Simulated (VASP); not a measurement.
OSZICAR of a VASP run on Cd$_{2}$SnO$_{4}$ (space group Pbam):

**OSZICAR**
```
       N       E                     dE             d eps       ncg     rms          rms(c)
DAV:   1     0.173201836849E+04    0.17320E+04   -0.60151E+04  3982   0.223E+03
DAV:   2     0.213989031403E+03   -0.15180E+04   -0.14452E+04  3768   0.698E+02
DAV:   3    -0.705130067205E+02   -0.28450E+03   -0.27611E+03  3826   0.242E+02
DAV:   4    -0.924788226867E+02   -0.21966E+02   -0.21677E+02  4184   0.750E+01
DAV:   5    -0.931733622276E+02   -0.69454E+00   -0.69244E+00  4136   0.142E+01    0.265E+01
DAV:   6    -0.798031909350E+02    0.13370E+02   -0.48062E+01  5994   0.755E+01    0.192E+01
DAV:   7    -0.804387819589E+02   -0.63559E+00   -0.10060E+01  3856   0.149E+01    0.115E+01
DAV:   8    -0.803060823529E+02    0.13270E+00   -0.30113E+00  5102   0.905E+00    0.374E+00
DAV:   9    -0.801023930504E+02    0.20369E+00   -0.55706E-01  5360   0.563E+00    0.915E-01
DAV:  10    -0.801031141917E+02   -0.72114E-03   -0.94314E-02  4138   0.136E+00    0.335E-01
DAV:  11    -0.801024472551E+02    0.66694E-03   -0.70759E-03  5544   0.431E-01    0.159E-01
DAV:  12    -0.801024974693E+02   -0.50214E-04   -0.67984E-04  4602   0.225E-01    0.931E-02
DAV:  13    -0.801023915568E+02    0.10591E-03   -0.43332E-04  4936   0.127E-01    0.224E-02
DAV:  14    -0.801023959375E+02   -0.43806E-05   -0.43255E-05  3774   0.283E-02    0.107E-02
DAV:  15    -0.801023962044E+02   -0.26691E-06   -0.36046E-06  3400   0.119E-02
   1 F= -.80102396E+02 E0= -.80102396E+02  d E =-.801024E+02
       N       E                     dE             d eps       ncg     rms          rms(c)
DAV:   1    -0.801035554610E+02   -0.11595E-02   -0.25179E-01  3660   0.232E+00    0.225E-01
DAV:   2    -0.801033789710E+02    0.17649E-03   -0.69014E-03  4110   0.454E-01    0.111E-01
DAV:   3    -0.801032402474E+02    0.13872E-03   -0.26817E-04  4624   0.107E-01    0.620E-02
DAV:   4    -0.801031758528E+02    0.64395E-04   -0.79458E-05  5132   0.862E-02    0.211E-02
DAV:   5    -0.801031755980E+02    0.25480E-06   -0.29171E-05  3888   0.302E-02    0.715E-03
DAV:   6    -0.801031754086E+02    0.18934E-06   -0.18716E-06  2266   0.827E-03
   2 F= -.80103175E+02 E0= -.80103175E+02  d E =-.779204E-03
       N       E                     dE             d eps       ncg     rms          rms(c)
DAV:   1    -0.801036287655E+02   -0.45317E-03   -0.14264E-01  3648   0.175E+00    0.170E-01
DAV:   2    -0.801035288343E+02    0.99931E-04   -0.39397E-03  4102   0.342E-01    0.827E-02
DAV:   3    -0.801034501652E+02    0.78669E-04   -0.15141E-04  4616   0.813E-02    0.463E-02
DAV:   4    -0.801034139972E+02    0.36168E-04   -0.45596E-05  5098   0.650E-02    0.156E-02
DAV:   5    -0.801034139115E+02    0.85640E-07   -0.16673E-05  3878   0.230E-02    0.541E-03
DAV:   6    -0.801034138027E+02    0.10884E-06   -0.10771E-06  1948   0.635E-03
   3 F= -.80103414E+02 E0= -.80103414E+02  d E =-.101760E-02
       N       E                     dE             d eps       ncg     rms          rms(c)
DAV:   1    -0.801034530133E+02   -0.39102E-04   -0.14785E-02  3632   0.562E-01    0.546E-02
DAV:   2    -0.801034431211E+02    0.98923E-05   -0.40973E-04  4102   0.110E-01    0.264E-02
DAV:   3    -0.801034349737E+02    0.81473E-05   -0.15636E-05  4596   0.263E-02    0.148E-02
DAV:   4    -0.801034312056E+02    0.37682E-05   -0.41962E-06  3698   0.207E-02    0.519E-03
DAV:   5    -0.801034312379E+02   -0.32329E-07   -0.21068E-06  2268   0.854E-03
   4 F= -.80103431E+02 E0= -.80103431E+02  d E =-.103503E-02
       N       E                     dE             d eps       ncg     rms          rms(c)
DAV:   1    -0.801076138255E+02   -0.41826E-02   -0.35085E-01  3586   0.360E+00    0.509E-01
DAV:   2    -0.801041725142E+02    0.34413E-02   -0.18473E-02  4138   0.931E-01    0.236E-01
DAV:   3    -0.801037818193E+02    0.39069E-03   -0.11227E-03  4294   0.264E-01    0.153E-01
DAV:   4    -0.801036268420E+02    0.15498E-03   -0.32209E-04  5082   0.231E-01    0.586E-02
DAV:   5    -0.801036198972E+02    0.69448E-05   -0.11442E-04  4230   0.561E-02    0.165E-02
DAV:   6    -0.801036172081E+02    0.26891E-05   -0.25175E-05  4756   0.281E-02    0.656E-03
DAV:   7    -0.801036168186E+02    0.38949E-06   -0.17541E-06  2218   0.852E-03
   5 F= -.80103617E+02 E0= -.80103617E+02  d E =-.185581E-03
       N       E                     dE             d eps       ncg     rms          rms(c)
DAV:   1    -0.801041068997E+02   -0.48969E-03   -0.37828E-02  3586   0.119E+00    0.168E-01
DAV:   2    -0.801037354281E+02    0.37147E-03   -0.19867E-03  4110   0.305E-01    0.792E-02
DAV:   3    -0.801036934643E+02    0.41964E-04   -0.12215E-04  4290   0.857E-02    0.512E-02
DAV:   4    -0.801036763814E+02    0.17083E-04   -0.35236E-05  5112   0.761E-02    0.201E-02
DAV:   5    -0.801036754896E+02    0.89179E-06   -0.12263E-05  4124   0.185E-02    0.579E-03
DAV:   6    -0.801036751412E+02    0.34846E-06   -0.26539E-06  2606   0.953E-03
   6 F= -.80103675E+02 E0= -.80103675E+02  d E =-.243903E-03
       N       E                     dE             d eps       ncg     rms          rms(c)
DAV:   1    -0.801036732405E+02    0.22491E-05   -0.82072E-02  3744   0.118E+00    0.658E-02
DAV:   2    -0.801038142886E+02   -0.14105E-03   -0.17370E-03  3924   0.179E-01    0.270E-02
DAV:   3    -0.801038087929E+02    0.54957E-05   -0.31290E-05  4336   0.294E-02    0.152E-02
DAV:   4    -0.801038050217E+02    0.37712E-05   -0.66923E-06  3888   0.206E-02    0.637E-03
DAV:   5    -0.801038051430E+02   -0.12132E-06   -0.24734E-06  2470   0.770E-03
   7 F= -.80103805E+02 E0= -.80103805E+02  d E =-.130002E-03
```

Question: Which electronic solver shows in the log?

Answer: It is blocked Davidson (ALGO = Normal, or the opening steps of other solvers). The INCAR had ALGO = Normal.

Question: Can the final energy be trusted as converged?

Answer: The calculation finished and met its thresholds. It stopped with EDIFF = 1E-6, NELM = 100, NSW = 60 and EDIFFG = -0.02 after 7 ionic steps (LDA (Ceperley-Alder, Perdew-Zunger), plane waves, VASP's LDA PAW potentials (set 64)).

The structure comes from a computed database's Cd2SnO4 entry (Pbam); how it stands against other phases isn't given here. This run relaxes it. Symmetry was kept, so distortions that lower it aren't found. The start is the result of an earlier pass.
